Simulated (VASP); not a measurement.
Method: PBE GGA, VASP's PBE PAW potentials (set 64) (plane waves; VASP 6.6.1).

The input files of a VASP run:

### KPOINTS
```
Regular mesh
0
gamma
10 10 10
```

**INCAR**
```
# general
SYSTEM   =  PdIn
PREC     =  Accurate
ENCUT    =  400
LREAL    =  .False.
LASPH    =  .True.
NELECT   =  23.02

# electronic loop
EDIFF    =  1E-6
NELM     =  100
ALGO     =  Normal
LMAXMIX  =  4

# smearing
ISMEAR   =  0
SIGMA    =  0.05

# functional
GGA      =  PE

# ions
ISIF     =  2

# output
LWAVE    =  .False.
LCHARG   =  .False.
```

POSCAR:
```
PdIn
1
    3.2500000000     0.0000000000     0.0000000000
    0.0000000000     3.2500000000     0.0000000000
    0.0000000000     0.0000000000     3.2500000000
In Pd
1 1
Direct
  0.5000000000   0.5000000000   0.5000000000
  0.0000000000   0.0000000000   0.0000000000
```

POTCAR, in this order: In_d Pd (PBE.64 set). Program: vasp_std.

Output

OSZICAR:
```
       N       E                     dE             d eps       ncg     rms          rms(c)
DAV:   1     0.145478297148E+03    0.14548E+03   -0.97598E+03  1730   0.166E+03
DAV:   2    -0.188317461597E+01   -0.14736E+03   -0.14359E+03  1743   0.371E+02
DAV:   3    -0.858704739128E+01   -0.67039E+01   -0.66172E+01  2163   0.860E+01
DAV:   4    -0.869740355126E+01   -0.11036E+00   -0.11034E+00  2002   0.105E+01
DAV:   5    -0.870260828977E+01   -0.52047E-02   -0.52047E-02  2532   0.203E+00    0.685E+00
DAV:   6    -0.853396432812E+01    0.16864E+00   -0.39906E-01  2002   0.987E+00    0.328E+00
DAV:   7    -0.849715341802E+01    0.36811E-01   -0.71975E-02  2193   0.542E+00    0.137E+00
DAV:   8    -0.849081191176E+01    0.63415E-02   -0.18252E-02  1897   0.136E+00    0.385E-01
DAV:   9    -0.849007287590E+01    0.73904E-03   -0.19538E-03  2156   0.791E-01    0.506E-02
DAV:  10    -0.849007633027E+01   -0.34544E-05   -0.45171E-05  2199   0.113E-01    0.236E-02
DAV:  11    -0.849007758838E+01   -0.12581E-05   -0.45809E-06  2016   0.226E-02    0.309E-03
DAV:  12    -0.849007790773E+01   -0.31935E-06   -0.28309E-07  1085   0.598E-03
   1 F= -.84900779E+01 E0= -.84890034E+01  d E =-.214905E-02
```

### OUTCAR
```
------------------------ aborting loop because EDIFF is reached ----------------------------------------
  FORCE on cell =-STRESS in cart. coord.  units (eV):
  Direction    XX          YY          ZZ          XY          YZ          ZX
  --------------------------------------------------------------------------------------
  Total        1.7449795      1.7449795      1.7449795     -0.0000000     -0.0000000      0.0000000
  in kB       81.4424487     81.4424487     81.4424487     -0.0000000     -0.0000000      0.0000000
  external PRESSURE =      81.4424487 kB  Pullay stress =       0.0000000 kB
  volume of cell :       34.33
      direct lattice vectors                 reciprocal lattice vectors
     3.250000000  0.000000000  0.000000000     0.307692308  0.000000000  0.000000000
     0.000000000  3.250000000  0.000000000     0.000000000  0.307692308  0.000000000
     0.000000000  0.000000000  3.250000000     0.000000000  0.000000000  0.307692308
 POSITION                                       TOTAL-FORCE (eV/Angst)
 -----------------------------------------------------------------------------------
      1.62500      1.62500      1.62500         0.000000      0.000000      0.000000
      0.00000      0.00000      0.00000         0.000000      0.000000      0.000000
 -----------------------------------------------------------------------------------
    total drift:                                0.000000      0.000000     -0.000000
  FREE ENERGIE OF THE ION-ELECTRON SYSTEM (eV)
  ---------------------------------------------------
  free  energy   TOTEN  =        -8.4900779077 eV

  energy  without entropy=       -8.4879288569  energy(sigma->0) =       -8.48900338
```
(Selected blocks of OUTCAR.)

The cell is charged, with a uniform compensating background.

The compound is PdIn in the CsCl type structure. The cell was not relaxed at this level. The run is one of a series of settings (ISMEAR = 0, NELECT = 23.02, SIGMA = 0.05 against the base run), some of them coarse on purpose. The electron count (23.02) is fractional and the run is not spin-polarised, so some band must be partly filled, which forces a metal.
